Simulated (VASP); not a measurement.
# KRb2GaF6 (I4/m) in VASP: single point with PBEsol

Aim: the single point of KRb2GaF6 with PBEsol.

Everything below comes from runs of VASP 6.6.1. Logs are shortened: lines on timing, memory, paths and dates and some standing lists are left out, and cuts for length are marked.

**1. The cell of the first run**

It takes space group I4/m (No. 87, tetragonal). The conventional cell has a = 6.327 Å, b = 6.327 Å, c = 8.968 Å, α = 90.00°, β = 90.00°, γ = 90.00°. Ga (site symmetry 4/m) has 6 F at 1.92 to 2.05 Å within 2.5 Å. K (site symmetry 4/m) has 6 F at 2.46 to 2.56 Å within 3.3 Å. Within 3.9 Å of Rb (site symmetry -4) lie 12 F at 2.97 to 3.40 Å and 4 K at 3.88 Å and 4 Ga at 3.88 Å. Within 2.7 Å of F (site symmetry m) lie 1 Ga at 2.05 Å and 1 K at 2.46 Å. Within 2.6 Å of F (site symmetry 4) lie 1 Ga at 1.92 Å and 1 K at 2.56 Å.

**2. Single point, PBEsol**

File INCAR:

```
  ALGO = Normal
  EDIFF = 1E-6
  ENCUT = 520
  GGA = PS
  ISIF = 2
  ISMEAR = -1
  LASPH = T
  LCHARG = T
  LELF = T
  LREAL = F
  LVHAR = T
  LWAVE = F
  NBANDS = 52
  NELM = 60
  PREC = Accurate
  SIGMA = 0.1
```

File KPOINTS:

```
k-points
0
Gamma
  6 6 6
```

File POSCAR:

```
KRb2GaF6
1.0
    0.0000000000      6.3274850000      0.0000000000
    6.3274850000      0.0000000000      0.0000000000
    3.1637430000      3.1637430000     -4.4840440000
Ga K Rb F
1 1 2 6
Direct
    0.0000000000      0.0000000000      0.0000000000
    0.5000000000      0.5000000000      0.0000000000
    0.7500000000      0.2500000000      0.5000000000
    0.2500000000      0.7500000000      0.5000000000
    0.2610000000      0.8070000000      0.0000000000
    0.8070000000      0.7390000000      0.0000000000
    0.7390000000      0.1930000000      0.0000000000
    0.1930000000      0.2610000000      0.0000000000
    0.2140000000      0.2140000000      0.5720000000
    0.7860000000      0.7860000000      0.4280000000
```

Potentials or basis: VASP PAW PBE potentials, release 64 (Ga_d, K_sv, Rb_sv, F).

Launch:

```console
cat potpaw_PBE.64/Ga_d/POTCAR potpaw_PBE.64/K_sv/POTCAR potpaw_PBE.64/Rb_sv/POTCAR potpaw_PBE.64/F/POTCAR > POTCAR
mpirun -np 1 vasp_std > vasp.out
```

OUTCAR:

```text
EDIFF = 1E-6
   ENCUT = 520
   GGA = PS
   ISIF = 2
   ISMEAR = -1
   LASPH = T
   LREAL = F
   NELM = 60
   PREC = Accurate

 ion  position               nearest neighbor table
   1  0.000  0.000  0.000-   9 1.92  10 1.92   7 2.05   8 2.05   5 2.05   6 2.05   3 3.88   4 3.88
                             3 3.88   4 3.88   3 3.88   4 3.88   3 3.88   4 3.88
   2  0.500  0.500  0.000-   5 2.46   6 2.46   7 2.46   8 2.46   9 2.56  10 2.56   4 3.88   3 3.88
                             4 3.88   3 3.88   4 3.88   3 3.88   4 3.88   3 3.88
   3  0.750  0.250  0.500-   5 2.97   6 2.97   8 2.97   7 2.97  10 3.18   9 3.18  10 3.18   9 3.18
                             5 3.40   8 3.40   6 3.40   7 3.40   1 3.88   1 3.88   2 3.88   2 3.88
   4  0.250  0.750  0.500-   7 2.97   8 2.97   6 2.97   5 2.97  10 3.18   9 3.18  10 3.18   9 3.18
                             7 3.40   6 3.40   8 3.40   5 3.40   1 3.88   1 3.88   2 3.88   2 3.88
   5  0.261  0.807  0.000-   1 2.05   2 2.46   3 2.97   4 2.97   3 3.40   4 3.40
   6  0.807  0.739  0.000-   1 2.05   2 2.46   3 2.97   4 2.97   4 3.40   3 3.40
   7  0.739  0.193  0.000-   1 2.05   2 2.46   4 2.97   3 2.97   4 3.40   3 3.40
   8  0.193  0.261  0.000-   1 2.05   2 2.46   4 2.97   3 2.97   3 3.40   4 3.40
   9  0.214  0.214  0.572-   1 1.92   2 2.56   3 3.18   4 3.18   4 3.18   3 3.18
  10  0.786  0.786  0.428-   1 1.92   2 2.56   3 3.18   4 3.18   3 3.18   4 3.18

  LATTYP: Found a body centered tetragonal cell.
 ALAT       =     6.3274850000
 C/A-ratio  =     1.4173226803

  Lattice vectors:

 A1 = (  -3.1637430000,   3.1637420000,   4.4840440000)
 A2 = (   3.1637420000,  -3.1637430000,   4.4840440000)
 A3 = (   3.1637430000,   3.1637430000,  -4.4840440000)

Analysis of symmetry for initial positions (statically):
=====================================================================
 Subroutine PRICEL returns:
 Original cell was already a primitive cell.

 Routine SETGRP: Setting up the symmetry group for a
 body centered tetragonal supercell.

 Subroutine GETGRP returns: Found  8 space group operations
 (whereof  8 operations were pure point group operations)
 out of a pool of 16 trial point group operations.

The static configuration has the point symmetry C_4h.

Analysis of symmetry for dynamics (positions and initial velocities):
=====================================================================
 Subroutine PRICEL returns:
 Original cell was already a primitive cell.

 Routine SETGRP: Setting up the symmetry group for a
 body centered tetragonal supercell.

 Subroutine GETGRP returns: Found  8 space group operations
 (whereof  8 operations were pure point group operations)
 out of a pool of 16 trial point group operations.

The dynamic configuration has the point symmetry C_4h.

 Subroutine INISYM returns: Found  8 space group operations
 (whereof  8 operations are pure point group operations),
 and found     1 'primitive' translations

----------------------------------------------------------------------------------------

                                     Primitive cell

  volume of cell :     179.5280

  direct lattice vectors                    reciprocal lattice vectors
     0.000000000  6.327485000  0.000000000     0.000000000  0.158040675  0.111506506
     6.327485000  0.000000000  0.000000000     0.158040675  0.000000000  0.111506506
     3.163743000  3.163743000 -4.484044000     0.000000000  0.000000000 -0.223012977

  length of vectors
     6.327485000  6.327485000  6.334444738     0.193418086  0.193418086  0.223012977

  position of ions in fractional coordinates (direct lattice)
     0.000000000  0.000000000  0.000000000
     0.500000000  0.500000000  0.000000000
     0.750000000  0.250000000  0.500000000
     0.250000000  0.750000000  0.500000000
     0.261000000  0.807000000  0.000000000
     0.807000000  0.739000000  0.000000000
     0.739000000  0.193000000  0.000000000
     0.193000000  0.261000000  0.000000000
     0.214000000  0.214000000  0.572000000
     0.786000000  0.786000000  0.428000000

  ion indices of the primitive-cell ions
   primitive index   ion index
                 1           1
                 2           2
                 3           3
                 4           4
                 5           5
                 6           6
                 7           7
                 8           8
                 9           9
                10          10

----------------------------------------------------------------------------------------

 KPOINTS: k-points

Automatic generation of k-mesh.
 Grid dimensions read from file:
 generate k-points for:    6    6    6

 Generating k-lattice:

  Cartesian coordinates                     Fractional coordinates (reciprocal lattice)
     0.000000000  0.026340112  0.018584418     0.166666667  0.000000000  0.000000000
     0.026340112  0.000000000  0.018584418     0.000000000  0.166666667  0.000000000
     0.000000000  0.000000000 -0.037168829     0.000000000  0.000000000  0.166666667

  Length of vectors
     0.032236348  0.032236348  0.037168829

  Shift w.r.t. Gamma in fractional coordinates (k-lattice)
     0.000000000  0.000000000  0.000000000

 Subroutine IBZKPT returns following result:
 ===========================================

 Found     36 irreducible k-points:

 Following reciprocal coordinates:
            Coordinates               Weight
  0.000000  0.000000  0.000000      1.000000
  0.166667  0.000000  0.000000      8.000000
  0.333333  0.000000  0.000000      8.000000
  0.500000  0.000000 -0.000000      4.000000
  0.166667  0.166667  0.000000      8.000000
  0.333333  0.166667 -0.000000      8.000000
[... 16 lines left out ...]
  0.333333  0.333333  0.166667      8.000000
  0.500000  0.333333  0.166667      8.000000
 [... further k-points ...]
   k-points           NKPTS =     36   k-points in BZ     NKDIM =     36   number of bands    NBANDS=     52
   number of dos      NEDOS =    301   number of ions     NIONS =     10
   total plane-waves  NPLWV = 110592
   dimension x,y,z NGX =    48 NGY =   48 NGZ =   48
   dimension x,y,z NGXF=    96 NGYF=   96 NGZF=   96
   ions per type =               1   1   2   6
   NGX,Y,Z   is equivalent  to a cutoff of  12.61, 12.61, 12.60 a.u.
   NGXF,Y,Z  is equivalent  to a cutoff of  25.22, 25.22, 25.19 a.u.
 SYSTEM =  unknown system
   PREC   = accura    normal or accurate (medium, high low for compatibility)
   ISTART =      0    job   : 0-new  1-cont  2-samecut
   ICHARG =      2    charge: 1-file 2-atom 10-const
   ISPIN  =      1    spin polarized calculation?
   LNONCOLLINEAR =      F non collinear calculations
   LSORBIT =      F    spin-orbit coupling
   LASPH  =      T    aspherical Exc in radial PAW
   ENCUT  =  520.0 eV  38.22 Ry    6.18 a.u.  11.76 11.76 11.78*2*pi/ulx,y,z
   NELM   =     60;   NELMIN=  2; NELMDL= -5     # of ELM steps
   EDIFF  = 0.1E-05   stopping-criterion for ELM
   LREAL  =      F    real-space projection
   EDIFFG = 0.1E-04   stopping-criterion for IOM
   NSW    =      0    number of steps for IOM
   IBRION =     -1    ionic relax: 0-MD 1-quasi-New 2-CG
   NFREE  =      0    steps in history (QN), initial steepest desc. (CG)
   ISIF   =      2    stress and relaxation
   ISYM   =      2    0-nonsym 1-usesym 2-fastsym
   POTIM  = 0.5000    time-step for ionic-motion
   TEBEG  =    0.0;   TEEND  =   0.0 temperature during run
   PSTRESS=    0.0 pullay stress
   NELECT =      82.0000    total number of electrons
   NUPDOWN=      -1.0000    fix difference up-down
   EMIN   =  10.00;   EMAX   =-10.00  energy-range for DOS
   EFERMI =   0.00;   METHOD = LEGACY
   ISMEAR =    -1;   SIGMA  =   0.10  broadening in eV -4-tet -1-fermi 0-gaus
   EFERMI_NEDOS =   21; number of points for ismear=-14 and -15
   IALGO  =     38    algorithm
   IMIX   =      4    mixing-type and parameters
     AMIX     =   0.40;   BMIX     =  1.00
     AMIX_MAG =   1.60;   BMIX_MAG =  1.00
  volume/ion in A,a.u.               =      17.95       121.15
  Fermi-wavevector in a.u.,A,eV,Ry     =   1.260769  2.382507 21.626973  1.589538
  Thomas-Fermi vector in A             =   2.394262
   LORBIT       =      0    0 simple, 1 ext, 2 COOP (PROOUT), +10 PAW based schemes
   GGA     = PS    functional components
   LHFCALC =     F    Hartree Fock is set to
   AEXX    =    0.0000 exact exchange contribution
   IVDW    =     0    specifies the selected vdW correction
   LEPSILON=     F    determine dielectric tensor
   LRPA    =     F    only Hartree local field effects (RPA)
 non-spin polarized calculation
  energy-cutoff  :      520.00
  volume of cell :      179.53
 maximum number of plane-waves:      4909
   NGX = 23   NGY = 23   NGZ = 23

 number of electron      81.9999995 magnetization

 Free energy of the ion-electron system (eV)
  ---------------------------------------------------
  ext. energy  EPLUGINS =         0.00000000
  ---------------------------------------------------
  free energy    TOTEN  =       -45.99034825 eV

  energy without entropy =      -45.99034825  energy(sigma->0) =      -45.99034825

 E-fermi :  -0.2071     XC(G=0):  -8.8848

 val. band max:       -2.6580217648   @ k =   0.0000   0.0000   0.5000
 cond. band min:       2.6453596875   @ k =   0.0000   0.0000   0.0000
 fundamental gap:      5.3033814523
 Fermi energy:        -0.2070707049

 k-point     1 :       0.0000    0.0000    0.0000
  band No.  band energies     occupation
      1     -27.7944      2.00000
      2     -25.4018      2.00000
      3     -25.3647      2.00000
      4     -22.5490      2.00000
      5     -22.3726      2.00000
      6     -21.9052      2.00000
[... 44 lines left out ...]
     51       8.1646      0.00000
     52       9.5699      0.00000
[... 1263 lines left out ...]
     51       8.4853      0.00000
     52       8.6346      0.00000

 [... further k-points ...]

------------------------ aborting loop because EDIFF is reached ----------------------------------------

  FORCE on cell =-STRESS in cart. coord.  units (eV):
  Direction    XX          YY          ZZ          XY          YZ          ZX
  --------------------------------------------------------------------------------------
  -------------------------------------------------------------------------------------
  Total       -5.1769119     -5.1769119     -4.0251063     -0.0000001      0.0000004      0.0000004
  in kB      -46.2007727    -46.2007727    -35.9216122     -0.0000005      0.0000040      0.0000040
  external PRESSURE =     -42.7743859 kB  Pullay stress =       0.0000000 kB

 VOLUME and BASIS-vectors are now :
 -----------------------------------------------------------------------------
  energy-cutoff  :      520.00
  volume of cell :      179.53
      direct lattice vectors                 reciprocal lattice vectors
     0.000000000  6.327485000  0.000000000     0.000000000  0.158040675  0.111506506
     6.327485000  0.000000000  0.000000000     0.158040675  0.000000000  0.111506506
     3.163743000  3.163743000 -4.484044000     0.000000000  0.000000000 -0.223012977

 POSITION                                       TOTAL-FORCE (eV/Angst)
 -----------------------------------------------------------------------------------
      0.00000      0.00000      0.00000        -0.000000     -0.000000      0.000000
      3.16374      3.16374      0.00000         0.000000      0.000000      0.000000
      3.16374      6.32749     -2.24202        -0.000000     -0.000000      0.000000
      6.32749      3.16374     -2.24202         0.000000     -0.000000      0.000000
      5.10628      1.65147      0.00000         0.930800     -1.117278      0.000000
      4.67601      5.10628      0.00000         1.117278      0.930800      0.000000
      1.22120      4.67601      0.00000        -0.930800      1.117278     -0.000000
      1.65147      1.22120      0.00000        -1.117278     -0.930800     -0.000000
      3.16374      3.16374     -2.56487         0.000000      0.000000     -0.711290
      6.32749      6.32749     -1.91917        -0.000000     -0.000000      0.711290
 -----------------------------------------------------------------------------------
    total drift:                                0.000000      0.000000     -0.000000

  FREE ENERGIE OF THE ION-ELECTRON SYSTEM (eV)
  ---------------------------------------------------
  free  energy   TOTEN  =       -45.9903482506 eV

  energy  without entropy=      -45.9903482505  energy(sigma->0) =      -45.99034825
```

It took 7.8 min on 1 thread of Intel Xeon Platinum 8375C at 2.90GHz (Ice Lake), shared host; peak memory 0.51 GiB.

Results:

* Free energy: -45.9903 eV
* Pressure: -4.3 GPa
* Largest force: 1.454 eV/Å
* Band gap on the k mesh: 5.30 eV (least direct gap 5.35 eV)

Forces on the atoms (eV/Å):
```
Ga   0.000  0.000  0.000
K    0.000  0.000  0.000
Rb   0.000  0.000  0.000
Rb   0.000  0.000  0.000
F    0.931 -1.117  0.000
F    1.117  0.931  0.000
F   -0.931  1.117  0.000
F   -1.117 -0.931  0.000
F    0.000  0.000 -0.711
F    0.000  0.000  0.711
```

Stress tensor (GPa, compression positive):
```
-4.62  0.00  0.00
 0.00 -4.62  0.00
 0.00  0.00 -3.59
```

Levels at points of the mesh, in eV from the valence-band top:
| k point | band 38 | band 39 | band 40 | band 41 | band 42 | band 43 | band 44 | band 45 |
| --- | --- | --- | --- | --- | --- | --- | --- | --- |
| (0.00, 0.00, 0.00) | -0.28 | -0.12 | -0.12 | -0.05 | 5.30 | 8.66 | 9.08 | 9.39 |
| (0.50, 0.00, 0.00) | -0.33 | -0.21 | -0.19 | -0.07 | 6.40 | 8.32 | 9.64 | 9.92 |
| (0.50, 0.50, 0.00) | -0.37 | -0.30 | -0.23 | -0.12 | 6.33 | 8.51 | 9.38 | 9.64 |
| (0.00, 0.00, 0.50) | -0.36 | -0.34 | -0.34 | 0.00 | 6.34 | 8.39 | 9.62 | 9.83 |

Caveat: the cell stands under tension; the PAW data sets were made with another functional, which shifts forces and pressure a little. A k mesh can miss the band edges.
